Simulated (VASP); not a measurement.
CdS (zinc blende): the PBEsol highest Γ mode (no LO-TO splitting) against the volume, with the cell scaled uniformly; PBEsol's own equilibrium is at 24.724 Å³/atom. VASP (PAW), 400 eV cut-off, Γ-centred mesh of 13×13×13 (9×9×9 at 22.499 Å³/atom and below), Gaussian smearing of 0.010 eV, potentials Cd S. Fit ln ω as a straight line in ln V.

| V (Å³/atom) | ln(ω/cm⁻¹) |
|---|---|
| 22.499 | 5.6292 |
| 23.241 | 5.5727 |
| 23.983 | 5.5172 |
| 24.724 | 5.4617 |
| 25.466 | 5.4067 |
| 26.208 | 5.3527 |

### Question
Fit the rows as the text says and predict the value at 21.757.

### Answer
The slope is -1.81, a mode Grüneisen parameter of 1.81. The line misses the rows by up to 0.0019 and gives 5.6919 at 21.757. The run gave 5.6838, -0.0081 from the line.

Left out are failed runs and those whose mesh is unfit for this quantity.

The compound is CdS in the zinc blende structure, a metastable form; wurtzite is the usual one.
